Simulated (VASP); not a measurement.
Method: LDA (Ceperley-Alder, Perdew-Zunger), VASP's LDA PAW potentials (set 64) (plane waves; VASP).

VASP input:

**KPOINTS**
```
K-points
0
gamma
  12 12 12
```

POSCAR:
```
YN
1.0
  0.0000000000   2.4107110044   2.4107110044
  2.4107110044   0.0000000000   2.4107110044
  2.4107110044   2.4107110044   0.0000000000
Y N
1 1
Direct
  0.0000000000   0.0000000000   0.0000000000
  0.5000000000   0.5000000000   0.5000000000
```

### INCAR
```
LASPH = T   # aspherical one-centre terms
LREAL = F   # projection in real space or not
EDIFF = 1E-8
ISIF = 2
SIGMA = 0.1
PREC = Accurate
ISMEAR = 1
LMAXMIX = 4   # l cut-off of mixed one-centre charges
NSW = 30   # most ionic steps
LWAVE = F
NELM = 100   # most electronic steps
LCHARG = F
ENCUT = 520
SYSTEM = YN
EDIFFG = -0.001
ALGO = Normal   # blocked Davidson
IBRION = 1   # quasi-Newton
```

POTCAR, in this order: Y_sv N (LDA.64 set). Program: vasp_std.

Output

File OSZICAR:
```
       N       E                     dE             d eps       ncg     rms          rms(c)
DAV:   1     0.559360269664E+02    0.55936E+02   -0.88639E+03  1728   0.135E+03
DAV:   2    -0.203021286952E+02   -0.76238E+02   -0.70213E+02  2268   0.251E+02
DAV:   3    -0.234463718076E+02   -0.31442E+01   -0.31214E+01  2252   0.453E+01
DAV:   4    -0.235348941997E+02   -0.88522E-01   -0.88479E-01  2228   0.712E+00
DAV:   5    -0.235372141832E+02   -0.23200E-02   -0.23199E-02  2220   0.929E-01    0.349E+01
DAV:   6    -0.201592088624E+02    0.33780E+01   -0.17859E+01  1936   0.309E+01    0.361E+01
DAV:   7    -0.199291498686E+02    0.23006E+00   -0.12688E+00  2172   0.844E+00    0.256E+01
DAV:   8    -0.198961623558E+02    0.32988E-01   -0.26870E-01  2036   0.462E+00    0.739E+00
DAV:   9    -0.198874957070E+02    0.86666E-02   -0.33061E-02  2068   0.160E+00    0.732E-01
DAV:  10    -0.198875779695E+02   -0.82262E-04   -0.71118E-04  2132   0.248E-01    0.588E-01
DAV:  11    -0.198876540870E+02   -0.76118E-04   -0.36419E-04  1920   0.212E-01    0.780E-02
DAV:  12    -0.198876518138E+02    0.22732E-05   -0.11910E-05  2332   0.330E-02    0.393E-02
DAV:  13    -0.198876516716E+02    0.14221E-06   -0.17663E-06  2540   0.887E-03    0.123E-02
DAV:  14    -0.198876516646E+02    0.70661E-08   -0.41351E-07  2052   0.527E-03    0.224E-03
DAV:  15    -0.198876516681E+02   -0.35623E-08   -0.10598E-08  1332   0.122E-03
   1 F= -.19887652E+02 E0= -.19887655E+02  d E =-.198877E+02
```

**OUTCAR**
```
------------------------ aborting loop because EDIFF is reached ----------------------------------------
  FORCE on cell =-STRESS in cart. coord.  units (eV):
  Direction    XX          YY          ZZ          XY          YZ          ZX
  --------------------------------------------------------------------------------------
  Total       -0.0015201     -0.0015201     -0.0015201      0.0000000      0.0000000      0.0000000
  in kB       -0.0869185     -0.0869185     -0.0869185      0.0000000      0.0000000      0.0000000
  external PRESSURE =      -0.0869185 kB  Pullay stress =       0.0000000 kB
  volume of cell :       28.02
      direct lattice vectors                 reciprocal lattice vectors
     0.000000000  2.410711004  2.410711004    -0.207407690  0.207407690  0.207407690
     2.410711004  0.000000000  2.410711004     0.207407690 -0.207407690  0.207407690
     2.410711004  2.410711004  0.000000000     0.207407690  0.207407690 -0.207407690
 POSITION                                       TOTAL-FORCE (eV/Angst)
 -----------------------------------------------------------------------------------
      0.00000      0.00000      0.00000        -0.000000      0.000000      0.000000
      2.41071      2.41071      2.41071         0.000000     -0.000000     -0.000000
 -----------------------------------------------------------------------------------
    total drift:                                0.000000      0.000000      0.000000
  FREE ENERGIE OF THE ION-ELECTRON SYSTEM (eV)
  ---------------------------------------------------
  free  energy   TOTEN  =       -19.8876516681 eV

  energy  without entropy=      -19.8876624581  energy(sigma->0) =      -19.88765526

 reached required accuracy - stopping structural energy minimisation
```
(Selected blocks of OUTCAR.)

The structure comes from a computed database's YN entry (Fm-3m); how it stands against other phases isn't given here. It was relaxed first. The start is the result of an earlier pass.
